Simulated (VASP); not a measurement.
# Which magnetic order does MnF2 take?, part 3 of 5

Aim: compare collinear orders of MnF2. The start is a cell from a database of measured crystal structures.

VASP 6.6.1, plane waves and PAW; the level of theory is named at each step.

Still holding for the runs below: The magnetic state follows from one typed start and may not be the lowest.

So far, largest spin moment in the PAW sphere (μB): step 2 (magnetic order, 6 atoms, start order ferro, PBE, DFT+U, from parallel moments) 4.69; step 3 (magnetic order, 6 atoms, start order antiferro) 4.67; step 4 (magnetic order, 12 atoms, start order antiferro q=(1/2,1/2,1/2)) 4.68.

### Step 5. Magnetic order, 12 atoms, start order antiferro q=(0,1/2,0)

Level of this step: PBE, DFT+U (Mn d 4 eV), spin-polarised, from moments of both signs; plane waves and PAW (Mn_pv, F) (VASP).

File INCAR:

```
SYSTEM = MnF2
PREC = Accurate
ENCUT = 480
EDIFF = 1E-06
NELM = 150
ISMEAR = -1
SIGMA = 0.02
LREAL = .FALSE.
ALGO = Normal
GGA = PE
NBANDS = 70
ISPIN = 2
MAGMOM = 4.5 -4.5 4.5 -4.5 0 0 0 0 0 0 0 0
LDAU = .TRUE.
LDAUTYPE = 2
LDAUL = 2 -1
LDAUU = 4 0
LDAUJ = 0 0
LDAUPRINT = 1
LASPH = .TRUE.
LMAXMIX = 4
LORBIT = 11
LWAVE = .FALSE.
LCHARG = .FALSE.
KPAR = 4
AMIX = 0.2
BMIX = 1E-04
AMIX_MAG = 0.8
BMIX_MAG = 1E-04
```

File POSCAR:

```
MnF2
1.0
    4.8738000000      0.0000000000      0.0000000000
    0.0000000000      9.7476000000      0.0000000000
    0.0000000000      0.0000000000      3.3107000000
Mn F
4 8
Direct
    0.0000000000      0.0000000000      0.0000000000
    0.0000000000      0.5000000000      0.0000000000
    0.5000000000      0.2500000000      0.5000000000
    0.5000000000      0.7500000000      0.5000000000
    0.3053000000      0.1526500000      0.0000000000
    0.3053000000      0.6526500000      0.0000000000
    0.1947000000      0.4026500000      0.5000000000
    0.1947000000      0.9026500000      0.5000000000
    0.6947000000      0.3473500000      0.0000000000
    0.6947000000      0.8473500000      0.0000000000
    0.8053000000      0.0973500000      0.5000000000
    0.8053000000      0.5973500000      0.5000000000
```

File KPOINTS:

```
Automatic mesh
0
Gamma
6 3 10
0 0 0
```

PAW data sets: Mn_pv and F (PBE family, release 64).

On the command line:

```sh
$ mpirun -np 4 vasp_std
```

What it wrote:

```text
[... set-up lines as in an earlier step ...]
 entering main loop
       N       E                     dE             d eps       ncg     rms          rms(c)
DAV:   1     0.148462867897E+04    0.14846E+04   -0.57474E+04 13992   0.166E+03
DAV:   2     0.966017595885E+02   -0.13880E+04   -0.12743E+04 14146   0.512E+02
DAV:   3    -0.715488180373E+02   -0.16815E+03   -0.16529E+03 14522   0.192E+02
DAV:   4    -0.764193413525E+02   -0.48705E+01   -0.48487E+01 15294   0.342E+01
[...]
DAV:  16    -0.756567988498E+02   -0.93009E-05   -0.96816E-05 14176   0.793E-02    0.400E-02
DAV:  17    -0.756568011518E+02   -0.23020E-05   -0.11045E-05 14602   0.203E-02    0.191E-02
DAV:  18    -0.756568004924E+02    0.65937E-06   -0.36561E-06 10814   0.896E-03
   1 F= -.75656800E+02 E0= -.75656800E+02  d E =-.151811E-12  mag=    -0.0000
```

Wall time 2.4 min (4 MPI ranks of Intel Xeon Platinum 8559C (Emerald Rapids), shared host); peak memory 2.8 GiB.

Parts of OUTCAR (step 5):

```text
  Total        3.5864757      3.5887087      4.1463040      0.0000000      0.0000000      0.0000000
  in kB       36.5336647     36.5564116     42.2363610      0.0000000      0.0000000      0.0000000
  external PRESSURE =      38.4421458 kB  Pullay stress =       0.0000000 kB

 POSITION                                       TOTAL-FORCE (eV/Angst)
 -----------------------------------------------------------------------------------
      0.00000      0.00000      0.00000        -0.014860     -0.029233     -0.000000
      0.00000      4.87380      0.00000        -0.014860     -0.029233     -0.000000
      2.43690      2.43690      1.65535        -0.014860      0.029233     -0.000000
      2.43690      7.31070      1.65535        -0.014860      0.029233     -0.000000
      1.48797      1.48797      0.00000        -0.037711     -0.037302      0.000000
      1.48797      6.36177      0.00000        -0.037711     -0.037302      0.000000
      0.94893      3.92487      1.65535         0.052571     -0.052593     -0.000000
      0.94893      8.79867      1.65535         0.052571     -0.052593     -0.000000
      3.38583      3.38583      0.00000         0.052571      0.052593     -0.000000
      3.38583      8.25963      0.00000         0.052571      0.052593     -0.000000
      3.92487      0.94893      1.65535        -0.037711      0.037302      0.000000
      3.92487      5.82273      1.65535        -0.037711      0.037302      0.000000
 -----------------------------------------------------------------------------------
    total drift:                               -0.000031      0.000000     -0.000000

  FREE ENERGIE OF THE ION-ELECTRON SYSTEM (eV)
  ---------------------------------------------------
  free  energy   TOTEN  =       -75.6568004924 eV

  energy  without entropy=      -75.6568004924  energy(sigma->0) =      -75.65680049

 magnetization (x)
# of ion       s       p       d       tot
------------------------------------------
    1        0.021   0.020   4.640   4.680
    2       -0.021  -0.020  -4.640  -4.680
    3        0.021   0.020   4.640   4.680
    4       -0.021  -0.020  -4.640  -4.680
    5        0.006   0.049   0.000   0.056
    6       -0.006  -0.049   0.000  -0.056
    7       -0.002  -0.017   0.000  -0.019
    8        0.002   0.017   0.000   0.019
    9        0.002   0.017   0.000   0.019
   10       -0.002  -0.017   0.000  -0.019
   11        0.006   0.049   0.000   0.056
   12       -0.006  -0.049   0.000  -0.056
--------------------------------------------------
tot          0.000   0.000   0.000   0.000

[... 3 further parts left out ...]
[key lines of the parts left out:]
E-fermi :   2.2046
```

Spin moment in the PAW sphere by atom:

```
atom  spin moment in the PAW sphere (μB)
 Mn1                                4.68
 Mn2                               -4.68
 Mn3                                4.68
 Mn4                               -4.68
  F5                                0.06
  F6                               -0.06
  F7                               -0.02
  F8                                0.02
  F9                                0.02
 F10                               -0.02
 F11                                0.06
 F12                               -0.06
```

The largest moment at the end is 4.68 μB, and the moments of the cell sum to 0.00 μB.

### Step 6. Magnetic order, 12 atoms, start order antiferro q=(0,1/2,1/2)

INCAR is that of step 5.

File POSCAR:

```
MnF2
1.0
    4.8738000000      0.0000000000      0.0000000000
    0.0000000000      9.7476000000      0.0000000000
    0.0000000000      4.8738000000      3.3107000000
Mn F
4 8
Direct
    0.0000000000      0.0000000000      0.0000000000
    0.0000000000      0.5000000000      0.0000000000
    0.5000000000      0.0000000000      0.5000000000
    0.5000000000      0.5000000000      0.5000000000
    0.3053000000      0.1526500000      0.0000000000
    0.3053000000      0.6526500000      0.0000000000
    0.1947000000      0.1526500000      0.5000000000
    0.1947000000      0.6526500000      0.5000000000
    0.6947000000      0.3473500000      0.0000000000
    0.6947000000      0.8473500000      0.0000000000
    0.8053000000      0.8473500000      0.5000000000
    0.8053000000      0.3473500000      0.5000000000
```

File KPOINTS:

```
Automatic mesh
0
Gamma
6 6 9
0 0 0
```

On the command line:

```sh
$ mpirun -np 4 vasp_std
```

What it wrote:

```text
[banner, memory and clock lines left out]
running    4 mpi-ranks, on    1 nodes
[...]
LDA part: xc-table for (Slater+PW92), standard interpolation
|                                                                             |
|           W    W    AA    RRRRR   N    N  II  N    N   GGGG   !!!           |
|           W    W   A  A   R    R  NN   N  II  NN   N  G    G  !!!           |
|           W    W  A    A  R    R  N N  N  II  N N  N  G       !!!           |
|           W WW W  AAAAAA  RRRRR   N  N N  II  N  N N  G  GGG   !            |
|           WW  WW  A    A  R   R   N   NN  II  N   NN  G    G                |
|           W    W  A    A  R    R  N    N  II  N    N   GGGG   !!!           |
|                                                                             |
|     Your reciprocal lattice and k-lattice belong to different lattice       |
|     classes:                                                                |
|                                                                             |
|        The reciprocal lattice is base centered orthorhombic,                |
|        whereas your k-lattice is simple monoclinic.                         |
|                                                                             |
|     Results are often still useful ...                                      |
|                                                                             |

 POSCAR, INCAR and KPOINTS ok, starting setup
[...]
entering main loop
       N       E                     dE             d eps       ncg     rms          rms(c)
DAV:   1     0.148518275653E+04    0.14852E+04   -0.57332E+04 32704   0.166E+03
DAV:   2     0.973273418897E+02   -0.13879E+04   -0.12743E+04 32888   0.512E+02
DAV:   3    -0.715552909998E+02   -0.16888E+03   -0.16620E+03 33970   0.192E+02
DAV:   4    -0.764438769133E+02   -0.48886E+01   -0.48669E+01 35354   0.343E+01
[...]
DAV:  16    -0.756602164660E+02    0.49188E-04   -0.22746E-04 33280   0.808E-02    0.654E-02
DAV:  17    -0.756601980712E+02    0.18395E-04   -0.57068E-05 35920   0.329E-02    0.362E-02
DAV:  18    -0.756601987196E+02   -0.64843E-06   -0.19495E-06 24404   0.884E-03
   1 F= -.75660199E+02 E0= -.75660199E+02  d E =-.183080E-11  mag=     0.0000
```

The job ended after 8.7 min (4 MPI ranks; peak memory 5.4 GiB; 35 min of CPU time).

Parts of OUTCAR (step 6):

```text
  Total        3.7664637      3.7742926      4.3292568      0.0000000      0.0496519      0.0000000
  in kB       38.3671140     38.4468640     44.1000112      0.0000000      0.5057795      0.0000000
  external PRESSURE =      40.3046631 kB  Pullay stress =       0.0000000 kB

 POSITION                                       TOTAL-FORCE (eV/Angst)
 -----------------------------------------------------------------------------------
      0.00000      0.00000      0.00000         0.000000      0.000000     -0.000000
      0.00000      4.87380      0.00000         0.000000      0.000000     -0.000000
      2.43690      2.43690      1.65535         0.000000      0.000000     -0.000000
      2.43690      7.31070      1.65535         0.000000      0.000000     -0.000000
      1.48797      1.48797      0.00000        -0.047337     -0.046931     -0.013486
      1.48797      6.36177      0.00000        -0.047337     -0.046931     -0.013486
      0.94893      3.92487      1.65535         0.047337     -0.046931     -0.013486
      0.94893      8.79867      1.65535         0.047337     -0.046931     -0.013486
      3.38583      3.38583      0.00000         0.047337      0.046931      0.013486
      3.38583      8.25963      0.00000         0.047337      0.046931      0.013486
      3.92487     10.69653      1.65535        -0.047337      0.046931      0.013486
      3.92487      5.82273      1.65535        -0.047337      0.046931      0.013486
 -----------------------------------------------------------------------------------
    total drift:                                0.000000      0.000000      0.000000

  FREE ENERGIE OF THE ION-ELECTRON SYSTEM (eV)
  ---------------------------------------------------
  free  energy   TOTEN  =       -75.6601987196 eV

  energy  without entropy=      -75.6601987196  energy(sigma->0) =      -75.66019872

 magnetization (x)
# of ion       s       p       d       tot
------------------------------------------
    1        0.020   0.019   4.639   4.677
    2       -0.020  -0.019  -4.639  -4.677
    3        0.020   0.019   4.639   4.677
    4       -0.020  -0.019  -4.639  -4.677
    5        0.002   0.016   0.000   0.018
    6       -0.002  -0.016   0.000  -0.018
    7        0.002   0.016   0.000   0.018
    8       -0.002  -0.016   0.000  -0.018
    9       -0.002  -0.016   0.000  -0.018
   10        0.002   0.016   0.000   0.018
   11        0.002   0.016   0.000   0.018
   12       -0.002  -0.016   0.000  -0.018
--------------------------------------------------
tot          0.000   0.000  -0.000  -0.000

[... 3 further parts left out ...]
[key lines of the parts left out:]
E-fermi :   2.2947
```

Spin moment in the PAW sphere by atom:

```
atom  spin moment in the PAW sphere (μB)
 Mn1                                4.68
 Mn2                               -4.68
 Mn3                                4.68
 Mn4                               -4.68
  F5                                0.02
  F6                               -0.02
  F7                                0.02
  F8                               -0.02
  F9                               -0.02
 F10                                0.02
 F11                                0.02
 F12                               -0.02
```

The largest moment at the end is 4.68 μB, and the moments of the cell sum to 0.00 μB.

### Step 7. Magnetic order, 12 atoms, start order antiferro q=(0,0,1/2)

INCAR is that of step 6.

File POSCAR:

```
MnF2
1.0
    4.8738000000      0.0000000000      0.0000000000
    0.0000000000      4.8738000000      0.0000000000
    0.0000000000      0.0000000000      6.6214000000
Mn F
4 8
Direct
    0.0000000000      0.0000000000      0.0000000000
    0.0000000000      0.0000000000      0.5000000000
    0.5000000000      0.5000000000      0.2500000000
    0.5000000000      0.5000000000      0.7500000000
    0.3053000000      0.3053000000      0.0000000000
    0.3053000000      0.3053000000      0.5000000000
    0.1947000000      0.8053000000      0.2500000000
    0.1947000000      0.8053000000      0.7500000000
    0.6947000000      0.6947000000      0.0000000000
    0.6947000000      0.6947000000      0.5000000000
    0.8053000000      0.1947000000      0.2500000000
    0.8053000000      0.1947000000      0.7500000000
```

File KPOINTS:

```
Automatic mesh
0
Gamma
6 6 5
0 0 0
```

On the command line:

```sh
$ mpirun -np 4 vasp_std
```

What it wrote:

```text
[... set-up lines as in an earlier step ...]
 entering main loop
       N       E                     dE             d eps       ncg     rms          rms(c)
DAV:   1     0.148213324339E+04    0.14821E+04   -0.57297E+04  8752   0.166E+03
DAV:   2     0.950069463909E+02   -0.13871E+04   -0.12712E+04  8864   0.511E+02
DAV:   3    -0.717549604881E+02   -0.16676E+03   -0.16415E+03  9066   0.191E+02
DAV:   4    -0.764445008289E+02   -0.46895E+01   -0.46697E+01  9600   0.339E+01
[...]
DAV:  16    -0.756597311145E+02    0.20302E-05   -0.11574E-04  8960   0.754E-02    0.215E-02
DAV:  17    -0.756597264810E+02    0.46336E-05   -0.26251E-05  9004   0.227E-02    0.102E-02
DAV:  18    -0.756597266478E+02   -0.16686E-06   -0.90663E-07  5316   0.518E-03
   1 F= -.75659727E+02 E0= -.75659727E+02  d E =-.153420E-10  mag=     0.0000
```

Elapsed: 97 s, on 4 MPI ranks; peak memory 2.1 GiB; 6.4 min of CPU time.

From OUTCAR (step 7):

```text
  Total        3.6270401      3.6270401      4.1887848     -0.0000000      0.0000000      0.0000000
  in kB       36.9468744     36.9468744     42.6690921     -0.0000000      0.0000000      0.0000000
  external PRESSURE =      38.8542803 kB  Pullay stress =       0.0000000 kB

 POSITION                                       TOTAL-FORCE (eV/Angst)
 -----------------------------------------------------------------------------------
      0.00000      0.00000      0.00000         0.000000      0.000000     -0.022604
      0.00000      0.00000      3.31070         0.000000      0.000000     -0.022604
      2.43690      2.43690      1.65535         0.000000      0.000000      0.022604
      2.43690      2.43690      4.96605         0.000000      0.000000      0.022604
      1.48797      1.48797      0.00000        -0.047881     -0.047881     -0.017721
      1.48797      1.48797      3.31070        -0.047881     -0.047881     -0.017721
      0.94893      3.92487      1.65535         0.047881     -0.047881      0.017721
      0.94893      3.92487      4.96605         0.047881     -0.047881      0.017721
      3.38583      3.38583      0.00000         0.047881      0.047881     -0.017721
      3.38583      3.38583      3.31070         0.047881      0.047881     -0.017721
      3.92487      0.94893      1.65535        -0.047881      0.047881      0.017721
      3.92487      0.94893      4.96605        -0.047881      0.047881      0.017721
 -----------------------------------------------------------------------------------
    total drift:                               -0.000000      0.000000      0.000000

  FREE ENERGIE OF THE ION-ELECTRON SYSTEM (eV)
  ---------------------------------------------------
  free  energy   TOTEN  =       -75.6597266478 eV

  energy  without entropy=      -75.6597266478  energy(sigma->0) =      -75.65972665

 magnetization (x)
# of ion       s       p       d       tot
------------------------------------------
    1        0.020   0.019   4.639   4.678
    2       -0.020  -0.019  -4.639  -4.678
    3        0.020   0.019   4.639   4.678
    4       -0.020  -0.019  -4.639  -4.678
    5        0.002   0.016   0.000   0.019
    6       -0.002  -0.016   0.000  -0.019
    7        0.002   0.016   0.000   0.019
    8       -0.002  -0.016   0.000  -0.019
    9        0.002   0.016   0.000   0.019
   10       -0.002  -0.016   0.000  -0.019
   11        0.002   0.016   0.000   0.019
   12       -0.002  -0.016   0.000  -0.019
--------------------------------------------------
tot          0.000   0.000   0.000   0.000

[... 3 further parts left out ...]
[key lines of the parts left out:]
E-fermi :   2.0641
```

The largest moment at the end is 4.68 μB, and the moments of the cell sum to 0.00 μB.

(Part 3 of 5 ends here.)

[Lines on the potential files, build, host, timing and source positions are cut from VASP's logs without a mark.]

[Logs are printed without paths, hosts, clocks, repeated set-up lines and the standing remarks that a program may print on its own settings, such as how far it seeks lower states.]

[Hosts, paths, dates, database ids (printed as entryN), source tags and the programs' standing remarks are cut or masked in the printed files.]

[Runs that stopped without an error message from VASP are left out.]

[In band tables of VASP the shares of atoms and orbitals are scaled to a sum of 1 inside the atoms' spheres.]
